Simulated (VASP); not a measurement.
A convergence study with VASP on BeTe (zinc blende): one setting is varied, all else stays as given below, so the limit is that of these other settings. Each run relaxes cell and ions from the cell shown.

```xyz
2
Lattice="0.0000 2.8150 2.8150 2.8150 0.0000 2.8150 2.8150 2.8150 0.0000" Properties=species:S:1:pos:R:3 pbc="T T T"
Be     0.0000     0.0000     0.0000
Te     1.4075     1.4075     1.4075
```

Calculation: PBE GGA, VASP's PBE PAW potentials (set 64) (plane waves; VASP). The tightest run used: 550 eV cut-off, 12×12×12 Γ-centred mesh, Gaussian smearing of 0.050 eV, potentials Be Te.

Gaps are read on the run's mesh, which can miss a band edge.

Task: The settings run are 2×2×2 mesh; 3×3×3 mesh; 4×4×4 mesh; 5×5×5 mesh; 6×6×6 mesh; 8×8×8 mesh; 9×9×9 mesh; 10×10×10 mesh; 11×11×11 mesh; 12×12×12 mesh. From which on does the relaxed volume stay within 0.05 Å³/atom of the tightest run?

Result: From 6×6×6 mesh on: it is off by 0.017 there and by no more than 0.05 in any finer run, while 5×5×5 mesh is off by 0.053.
| setting | relaxed volume (Å³/atom) | E (eV/atom) | gap on the mesh (eV) | irreducible k-points | difference judged (Å³/atom) |
|---|---|---|---|---|---|
| 2×2×2 mesh | 25.749 | -3.0387 | 2.185 | 3 | 2.985 |
| 3×3×3 mesh | 23.395 | -3.6565 | 2.314 | 4 | 0.631 |
| 4×4×4 mesh | 22.937 | -3.7743 | 2.029 | 8 | 0.173 |
| 5×5×5 mesh | 22.816 | -3.8021 | 2.122 | 10 | 0.053 |
| 6×6×6 mesh | 22.780 | -3.8095 | 2.021 | 16 | 0.017 |
| 8×8×8 mesh | 22.765 | -3.8122 | 2.020 | 29 | 0.002 |
| 9×9×9 mesh | 22.764 | -3.8125 | 2.051 | 35 | 0.000 |
| 10×10×10 mesh | 22.764 | -3.8125 | 2.020 | 47 | 0.000 |
| 11×11×11 mesh | 22.763 | -3.8126 | 2.041 | 56 | 0.000 |
| 12×12×12 mesh | 22.763 | -3.8126 | 2.020 | 72 | 0.000 |

The compound is BeTe in the zinc blende structure.
